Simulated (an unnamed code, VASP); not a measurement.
## TaC (TaC strained to the junction's net) in two plane-wave programs

One calculation is typed for both programs; each brings its own data sets. How far apart do they land? The cell is generated by rule, not measured, and may not be a known phase. The structure shown is the end of the unnamed-code relaxation below.

Program: the unnamed code. Level of theory: plane waves, with VASP 6.6.1 beside it; PBE. Results are calculated unless marked as measured.

**1. Set-up**

Symmetry: R-3m, No. 166, trigonal system. The conventional cell has a = 3.229 Å, b = 3.229 Å, c = 7.643 Å, α = 90.00°, β = 90.00°, γ = 120.00°. Nearest to Ta lie 6 C at 2.26 Å. Nearest to C lie 6 Ta at 2.26 Å. Farther neighbours are not listed.

Structure file:

```cif
data_structure
_symmetry_space_group_name_H-M 'R-3m:H'
_symmetry_Int_Tables_number 166
_cell_length_a 3.2290
_cell_length_b 3.2290
_cell_length_c 7.6432
_cell_angle_alpha 90.000
_cell_angle_beta 90.000
_cell_angle_gamma 120.000
_cell_volume 69.01
loop_
_atom_site_label
_atom_site_type_symbol
_atom_site_symmetry_multiplicity
_atom_site_Wyckoff_symbol
_atom_site_fract_x
_atom_site_fract_y
_atom_site_fract_z
_atom_site_occupancy
Ta1 Ta 3 a 0.00000 0.00000 0.00000 1
C1 C 3 b 0.33333 0.66667 0.16667 1
```

**2. The unnamed code: relaxation, PBE**

The unnamed code runs on its default PAW (the set named soft_2) files.

This run makes the geometry at which the two programs are then compared.

Input file input.yaml:

```yaml
crystal:
  lattice:
    - [3.229, 0.0, 0.0]
    - [-1.6145, 2.7963960288, 0.0]
    - [0.0, 0.0, 7.6547172848]
  atoms:
    - { symbol: Ta, position: [0.0, 0.0, 0.0] }
    - { symbol: C, position: [0.3333333333, 0.6666666667, 0.1666666667] }
    - { symbol: Ta, position: [0.6666666667, 0.3333333333, 0.3333333333] }
    - { symbol: C, position: [0.0, 0.0, 0.5] }
    - { symbol: Ta, position: [0.3333333333, 0.6666666667, 0.6666666667] }
    - { symbol: C, position: [0.6666666667, 0.3333333333, 0.8333333333] }
kpoints:
  mp_grid: { grid: [12, 12, 4] }
scf:
  occupations: { method: fermi_dirac, width: 0.1 }
  max_iter: 150
hamiltonian:
  xc: pbe
relax:
  f_tol: 0.01
  max_steps: 40
  cell: { fix: [a, b, angles] }
```

On the command line:

```
> dft run input.yaml --threads 4 --pin off --max-ram 10240MiB --backend cpu --events-out ev --progress --plain --runs-dir out
```

Numbers of over 12 decimals in the logs are rounded to 6 here.

Log:

```text
Engine: dft, aarch64-unknown-linux-gnu
Pseudopotentials: kind: paw
Pseudopotential: Ta, paw, valence charge 13, recommended cutoff 420 eV (normal), Ta.paw
Pseudopotential: C, paw, valence charge 4, recommended cutoff 420 eV (normal), C.paw
Functional definition: PBE
  parameter kappa = 0.804
  parameter beta = 0.066725
  exchange = pbe_x(kappa = kappa, mu = beta*pi^2/3)
  correlation = pbe_c(beta = beta)
Crystal: 6 atoms, lattice volume = 69.119 Å³
Basis set: ecut = 420 eV, 1369 PW (Γ), exchange–correlation on 48×48×108 points (8 copies of the dense FFT grid, shifted against one another)
Bands: 32, of which v1, the nominal top of the filled ones, is band 26 counted from 1 (25 counted from 0)
Symmetry: 36 space group operations
Space group: R-3m (ITA 166), of the structure as read, at distance tolerance 4.1e-5 Å
k-points: 69 of 576
Non-local potential: Ta, projectors of the file, l = 0: 3, l = 1: 2, l = 2: 2, l = 3: 1
Non-local potential: C, projectors of the file, l = 0: 2, l = 1: 2, l = 2: 1
PAW form: soft (Blöchl's): semilocal exchange-correlation on the pseudo side does not see the compensation charge
PAW one-centre angular grid: Ta, 590 points (default); XC on 64 Gauss nodes
PAW one-centre angular grid: C, 110 points (default); XC on 64 Gauss nodes
Initial density: superposition of atomic densities (neutral atoms: chi_scale 0, normalization atom), corrected by the library's trained network
Initial wavefunctions: pseudopotential atomic-orbital guess
Functional: x = pbe(κ = 0.804, μ = 0.219515), c = pbe(β = 0.066725)
SCF iter   1: F=—  HF=-30553.091121 eV  |F-HF|=—  |Δ(HF+E_count)|=         —  Δρ=2.35e-3  dr2=3.88e-3  ethr=1.77e-3  ⟨swp⟩=5.2  Hψ=8980  notcnv=0
preconditioner: auto → Kerker (q_TF=auto, 2.594 Å⁻¹)  [metal: Δε(μ)=0.026 eV  Ē_g=8.119 eV  σ=0.100 eV  W_gap=0.06  n_scr=24 (ndim 8)  ℏωp=23.2 eV  f_vac=0.000  D(μ)=1.81/eV (n_scr^D=4)]
SCF iter   2: F=—  HF=-30553.090246 eV  |F-HF|=—  |Δ(HF+E_count)|=   8.75e-4  Δρ=1.05e-3  dr2=4.42e-4  ethr=7.62e-6  ⟨swp⟩=2.0  Hψ=4171  notcnv=0
SCF iter   3: F=—  HF=-30553.090439 eV  |F-HF|=—  |Δ(HF+E_count)|=   1.93e-4  Δρ=3.94e-4  dr2=4.77e-5  ethr=8.66e-7  ⟨swp⟩=2.0  Hψ=3079  notcnv=0
SCF iter   4: F=—  HF=-30553.090509 eV  |F-HF|=—  |Δ(HF+E_count)|=   6.96e-5  Δρ=5.63e-5  dr2=2.11e-6  ethr=9.35e-8  ⟨swp⟩=2.1  Hψ=2923  notcnv=0
SCF iter   5: F=—  HF=-30553.090509 eV  |F-HF|=—  |Δ(HF+E_count)|=   2.86e-7  Δρ=1.61e-5  dr2=1.06e-7  ethr=4.14e-9  ⟨swp⟩=2.0  Hψ=3096  notcnv=0
SCF iter   6: F=-30553.090509 eV  HF=-30553.090509 eV  |F-HF|=4.65e-9  |Δ(HF+E_count)|=   1.18e-9  Δρ=4.26e-6  dr2=8.29e-9  ethr=1.96e-10  ⟨swp⟩=3.9  Hψ=6301  notcnv=0
SCF 1 converged in 6 iterations: F = -30553.090509 eV  dr2 = 8.29e-9
  greatest PAW one-centre occupation: 0.999 electrons in one spin orbital (limit 2), on the Ta atom at site 4 (counted from 0), in its partial waves of l = 0
relax step   1: F+E_penalty+E_count = -30553.09050915 eV  Δ(F+E_penalty+E_count) = +0.000e0 eV  max|allowed force component| = 2.719e-26 eV/Å  Δτ_max = 0.0000 Å  P = -8.328 GPa  Ω = 69.119 Å³  fix = [a, b, alpha, beta, gamma]  reactions: a -12.088, b -12.088 GPa  (6 SCF iters, dr2 threshold 1.00e-7 eV, accepted)
[...]
relax step   2: F+E_penalty+E_count = -30553.09074643 eV  Δ(F+E_penalty+E_count) = -2.373e-4 eV  max|allowed force component| = 1.769e-26 eV/Å  Δτ_max = 0.0000 Å  P = -7.292 GPa  Ω = 68.877 Å³  energy of the carried Pulay correction = +4.282e-4 eV  fix = [a, b, alpha, beta, gamma]  (4 SCF iters, dr2 threshold 6.00e-7 eV, rejected (line search))
[...]
relax step   3: F+E_penalty+E_count = -30553.09095753 eV  Δ(F+E_penalty+E_count) = -4.484e-4 eV  max|allowed force component| = 7.049e-28 eV/Å  Δτ_max = 0.0000 Å  P = -7.883 GPa  Ω = 69.015 Å³  energy of the carried Pulay correction = +1.845e-4 eV  fix = [a, b, alpha, beta, gamma]  reactions: a -11.824, b -11.824 GPa  (6 SCF iters, accepted)
[...]
relax step   4: F+E_penalty+E_count = -30553.09077833 eV  Δ(F+E_penalty+E_count) = +1.792e-4 eV  max|allowed force component| = 1.206e-27 eV/Å  Δτ_max = 0.0000 Å  P = -7.887 GPa  Ω = 69.015 Å³  fix = [a, b, alpha, beta, gamma]  reactions: a -11.825, b -11.825 GPa  stress off target by 9.10e-3 GPa on what of the cell is left free  SCF on the basis re-selected at this cell (its energy is not comparable with the rows above)  (3 SCF iters)
basis re-selected at this cell: Δ(F+E_penalty+E_count) = +1.792e-4 eV, ΔP = -0.003 GPa vs the last step (what re-selecting the basis moved, of the pressure what is left beyond the Pulay correction that the steps carried, after the strain that the cell walked since its last selection, with what the two solves' SCF thresholds leave and, on support functions, any second-order correction that the steps lacked; it is no m [...]
SCF converged after 3 iterations
Free energy (F): -30553.090778 eV
Harris-Foulkes:  -30553.090778 eV  (|F-HF|=6.18e-11)
Internal energy: -30553.029880 eV  (E = F + TS)
E sigma→0 (E₀):  -30553.060329 eV
Entropy (-TS):   -0.060898 eV (-10.150 meV/atom)
Fermi energy:    19.172696 eV
--- Per-component energies (eV) ---
  E_band       = -234.005209
  E_kinetic    = 1362.659899
  E_local      = -1731.057902  (includes V_loc(G=0)·N_el)
  E_nonlocal   = 121.223602
  E_hartree    = 582.788021
  E_xc         = -801.784531
  E_vxc        = -793.913127  (∫ρ·V_xc dr)
  E_paw        = -25486.643934  (= ΣΔE_a)
  E_vpaw       = -358.494056  (= ΣTr[D̂ρ^β])
  E_aug_tail   = 0.000463  (compensation charges beyond the density's cutoff)
  E_ewald      = -4600.215498
  E_smearing   = -0.060898  (= −TS)
  E_closure    = 0.000000  (closes the sum)
  Σ components = -30553.090778   (vs F -30553.090778, Δ=0.00e0)
--- Forces (eV/Å), atoms counted from 1 ---
  atom   1  Ta     0.00000000     0.00000000     0.00000000
  atom   2  C      0.00000000     0.00000000     0.00000000
  atom   3  Ta    -0.00000000    -0.00000000    -0.00000000
  atom   4  C     -0.00000000     0.00000000     0.00000000
  atom   5  Ta     0.00000000     0.00000000     0.00000000
  atom   6  C      0.00000000    -0.00000000    -0.00000000
  max |Σ_I F_I| component: 1.45e-27 eV/Å
--- Stress (GPa, compression-positive) ---
      -11.825494      -0.000000       0.000000
        0.000000     -11.825494       0.000000
        0.000000       0.000000      -0.009103
  P = ⅓ Tr σ = -7.8867 GPa (-78.867 kbar)
--- Relaxed structure (3 steps of the walk, 2 accepted, 1 SCFs on fresh bases) ---
  F+E_penalty+E_count = -30553.09077833 eV   max|allowed force component| = 1.206e-27 eV/Å   (the final SCF, on the basis selected at the relaxed cell)
  cell:  # Å, volume = 69.0147 Å³
    - [3.229000, 0, 0]
    - [-1.614500, 2.796396, 0]
    - [0, 0, 7.643191]
  atoms:
    - { symbol: Ta, position: [0, 0, 0] }
    - { symbol: C, position: [0.333333, 0.666667, 0.166667] }
    - { symbol: Ta, position: [0.666667, 0.333333, 0.333333] }
    - { symbol: C, position: [0, 0, 0.5] }
    - { symbol: Ta, position: [0.333333, 0.666667, 0.666667] }
    - { symbol: C, position: [0.666667, 0.333333, 0.833333] }
```

The job ended after 9.5 s (4 threads of Arm Neoverse V1, shared host; peak memory 0.45 GiB).

Reading the cycles: dr2 is the Hartree energy of the density residual (eV), the measure of convergence; HF is the Harris–Foulkes estimate of the energy, which meets the free energy F at convergence.

**3. VASP: single point, PBE**

The same cell, functional, mesh and smearing now go to VASP, with its own data sets.

Lines of VASP's logs that name or quote its potential files are left out.

Input file INCAR:

```
SYSTEM = TaC
PREC = Accurate
ENCUT = 600
EDIFF = 1E-06
NELM = 120
ISMEAR = -1
SIGMA = 0.1
LREAL = .FALSE.
ALGO = Normal
GGA = PE
NBANDS = 28
LASPH = .TRUE.
LORBIT = 11
LWAVE = .FALSE.
LCHARG = .FALSE.
ISIF = 2
GGA_COMPAT = .FALSE.
KPAR = 2
```

Input file POSCAR:

```
TaC
1.0
    3.2290000000      0.0000000000      0.0000000000
   -1.6145000000      2.7963960288      0.0000000000
    0.0000000000      0.0000000000      7.6431913603
Ta C
3 3
Direct
    0.0000000000      0.0000000000      0.0000000000
    0.6666666667      0.3333333333      0.3333333333
    0.3333333333      0.6666666667      0.6666666667
    0.3333333333      0.6666666667      0.1666666667
    0.0000000000      0.0000000000      0.5000000000
    0.6666666667      0.3333333333      0.8333333333
```

Input file KPOINTS:

```
Automatic mesh
0
Gamma
12 12 4
0 0 0
```

Potentials, in the order of the species: Ta_pv and C (PBE family, release 64).

On the command line:

```
> mpirun -np 2 vasp_std
```

Log:

```text
[banner, memory and clock lines left out]
running    2 mpi-ranks, on    1 nodes
 distrk:  each k-point on    1 cores,    2 groups
 distr:  one band on    1 cores,    1 groups

 POSCAR found type information on POSCAR TaC
 POSCAR found :  2 types and       6 ions
 LDA part: xc-table for (Slater+PW92), standard interpolation
 POSCAR, INCAR and KPOINTS ok, starting setup
 FFT: planning ... GRIDC
 FFT: planning ... GRID_SOFT
 FFT: planning ... GRID
 WAVECAR not read
 entering main loop
       N       E                     dE             d eps       ncg     rms          rms(c)
DAV:   1     0.408396800782E+03    0.40840E+03   -0.26375E+04  3864   0.182E+03
DAV:   2    -0.535306453471E+02   -0.46193E+03   -0.45126E+03  4416   0.487E+02
DAV:   3    -0.765588412994E+02   -0.23028E+02   -0.22590E+02  4900   0.948E+01
DAV:   4    -0.770315180965E+02   -0.47268E+00   -0.46180E+00  5000   0.125E+01
DAV:   5    -0.770399129247E+02   -0.83948E-02   -0.83406E-02  5012   0.142E+00    0.394E+01
DAV:   6    -0.667635954759E+02    0.10276E+02   -0.61829E+01  4608   0.376E+01    0.156E+01
DAV:   7    -0.666000283816E+02    0.16357E+00   -0.19503E+00  4628   0.759E+00    0.761E+00
DAV:   8    -0.665568130089E+02    0.43215E-01   -0.15625E-01  4596   0.248E+00    0.618E-01
DAV:   9    -0.665530802547E+02    0.37328E-02   -0.50419E-02  5416   0.900E-01    0.259E-01
DAV:  10    -0.665522813604E+02    0.79889E-03   -0.11946E-02  4820   0.619E-01    0.986E-02
DAV:  11    -0.665521394850E+02    0.14188E-03   -0.48013E-04  5052   0.136E-01    0.358E-02
DAV:  12    -0.665521151472E+02    0.24338E-04   -0.23668E-04  4956   0.808E-02    0.149E-02
DAV:  13    -0.665521131413E+02    0.20059E-05   -0.99783E-06  4660   0.189E-02    0.368E-03
DAV:  14    -0.665521130821E+02    0.59254E-07   -0.24843E-07  2732   0.386E-03
   1 F= -.66552113E+02 E0= -.66521643E+02  d E =-.609404E-01
```

From OUTCAR (step 3):

```text
ion  position               nearest neighbor table
   1  0.000  0.000  0.000-   4 2.26   6 2.26   4 2.26   6 2.26   6 2.26   4 2.26   2 3.16   3 3.16
                             3 3.16   2 3.16   3 3.16   2 3.16
   2  0.667  0.333  0.333-   4 2.26   4 2.26   5 2.26   4 2.26   5 2.26   5 2.26   1 3.16   1 3.16
                             1 3.16   3 3.16   3 3.16   3 3.16
   3  0.333  0.667  0.667-   6 2.26   6 2.26   5 2.26   6 2.26   5 2.26   5 2.26   1 3.16   1 3.16
                             1 3.16   2 3.16   2 3.16   2 3.16
   4  0.333  0.667  0.167-   2 2.26   2 2.26   1 2.26   2 2.26   1 2.26   1 2.26
   5  0.000  0.000  0.500-   2 2.26   3 2.26   3 2.26   2 2.26   2 2.26   3 2.26
   6  0.667  0.333  0.833-   3 2.26   3 2.26   1 2.26   3 2.26   1 2.26   1 2.26

  LATTYP: Found a hexagonal cell.
 ALAT       =     3.2290000000
 C/A-ratio  =     2.3670459462

 Subroutine GETGRP returns: Found 12 space group operations
 (whereof 12 operations were pure point group operations)

The static configuration has the point symmetry D_3d.

 Found     69 irreducible k-points:

   k-points           NKPTS =     69   k-points in BZ     NKDIM =     69   number of bands    NBANDS=     28

   dimension x,y,z NGX =    28 NGY =   28 NGZ =   64
   dimension x,y,z NGXF=    56 NGYF=   56 NGZF=  128

   ENCUT  =  600.0 eV  44.10 Ry    6.64 a.u.   6.45  6.45 15.27*2*pi/ulx,y,z

   NELECT =      45.0000    total number of electrons

 k-points in reciprocal lattice and weights: Automatic mesh
   0.00000000  0.00000000  0.00000000       0.002
   0.08333333  0.00000000  0.00000000       0.010
   0.16666667  0.00000000  0.00000000       0.010
   0.25000000  0.00000000  0.00000000       0.010
   0.33333333 -0.00000000  0.00000000       0.010
   0.41666667  0.00000000  0.00000000       0.010
   0.50000000  0.00000000  0.00000000       0.005
   0.08333333  0.08333333  0.00000000       0.010
   0.16666667  0.08333333  0.00000000       0.021
[...]
0.33333333  0.25000000  0.50000000       0.021
   0.33333333  0.33333333  0.50000000       0.003

 average (electrostatic) potential at core
       1 -35.8000       2 -35.8000       3 -35.8000       4 -47.1110       5 -47.1109
       6 -47.1110

 E-fermi :   7.9941

 k-point     1 :       0.0000    0.0000    0.0000
  band No.  band energies     occupation
    ...
     20       6.5593      2.00000
     21       7.0501      1.99984
     22       7.4623      1.99025
     23       7.4623      1.99025
     24       7.7148      1.88461
     25       8.6234      0.00369
     26       8.6234      0.00369
     27       9.3481      0.00000
     28       9.3483      0.00000

 k-point     2 :       0.0833    0.0000    0.0000
  band No.  band energies     occupation
    ...
     20       6.1168      2.00000
     21       6.3544      2.00000
     22       7.1289      1.99965
     23       7.5316      1.98058
     24       8.0916      0.54787
     25       8.3295      0.06754
     26       8.9109      0.00021
     27       9.2548      0.00001
     28       9.2995      0.00000

 k-point     3 :       0.1667    0.0000    0.0000
  band No.  band energies     occupation
    ...
     20       5.2084      2.00000
     21       5.3099      2.00000
     22       7.2609      1.99869
     23       7.3863      1.99543
     24       7.9780      1.08037
     25       8.7546      0.00100
     26       8.7837      0.00074
     27       9.8187      0.00000
     28      10.5362      0.00000

  Total       -4.8670791     -4.8670791      0.2055523      0.0000000      0.0000000      0.0000000
  in kB     -112.9893561   -112.9893561      4.7719019      0.0000000      0.0000000      0.0000000
  external PRESSURE =     -73.7356034 kB  Pullay stress =       0.0000000 kB

  energy-cutoff  :      600.00
  volume of cell :       69.01
      direct lattice vectors                 reciprocal lattice vectors
     3.229000000  0.000000000  0.000000000     0.309693404  0.178801570  0.000000000
    -1.614500000  2.796396029  0.000000000     0.000000000  0.357603140  0.000000000
     0.000000000  0.000000000  7.643191360     0.000000000  0.000000000  0.130835400

 POSITION                                       TOTAL-FORCE (eV/Angst)
 -----------------------------------------------------------------------------------
      0.00000      0.00000      0.00000        -0.000000     -0.000000     -0.000000
      1.61450      0.93213      2.54773         0.000000      0.000000      0.000000
     -0.00000      1.86426      5.09546        -0.000000     -0.000000     -0.000000
     -0.00000      1.86426      1.27387        -0.000000     -0.000000     -0.000000
      0.00000      0.00000      3.82160         0.000000     -0.000000     -0.000000
      1.61450      0.93213      6.36933         0.000000      0.000000     -0.000000
 -----------------------------------------------------------------------------------
    total drift:                               -0.000000      0.000000      0.000000

  FREE ENERGIE OF THE ION-ELECTRON SYSTEM (eV)
  ---------------------------------------------------
  free  energy   TOTEN  =       -66.5521130821 eV

  energy  without entropy=      -66.4911727116  energy(sigma->0) =      -66.52164290

 total charge
# of ion       s       p       d       tot
------------------------------------------
    1        0.292   6.250   2.331   8.873
    2        0.292   6.250   2.331   8.873
    3        0.292   6.250   2.331   8.873
    4        0.858   1.556   0.000   2.414
    5        0.858   1.556   0.000   2.414
    6        0.858   1.556   0.000   2.414
--------------------------------------------------
tot          3.452  23.418   6.993  33.862

[... 3 further parts left out ...]
```

The run ends at a pressure of -7.37 GPa.

**4. Side by side**

Known differences besides the potentials themselves: the data sets hold 51 valence electrons in the unnamed code (on its default PAW (the set named soft_2) files) and 45 in VASP; the cutoff is 420 eV in the unnamed code and 600 eV in VASP; the unnamed code's pressure holds a Pulay correction, VASP's none. Total energies have different zeros and are not compared.

Compared:

```tsv
quantity	unnamed code	VASP	difference
pressure (GPa)	-7.89	-7.37	-0.51
```

**5. What came out**

```
difference in pressure (single point, PBE) : -0.51 GPa
```

In words: The difference in pressure is -0.51 GPa (single point, PBE), within the 1 GPa picked in this series as the mark of a large difference. The data sets hold unlike numbers of valence electrons (51 in the unnamed code and 45 in VASP), so part of the differences may come from the potentials. Such differences can come from data sets, numerical settings and the points named under the comparisons, not from the functional's error against experiment.

[Lines on the potential files, build, host, timing and source positions are cut from VASP's logs without a mark.]

[Logs are printed without paths, hosts, clocks, repeated set-up lines and the standing remarks that a program may print on its own settings, such as how far it seeks lower states.]

[Hosts, paths, dates, database ids (printed as entryN), source tags and the programs' standing remarks are cut or masked in the printed files.]

[VASP runs that did not converge can be left out without a line of their own.]
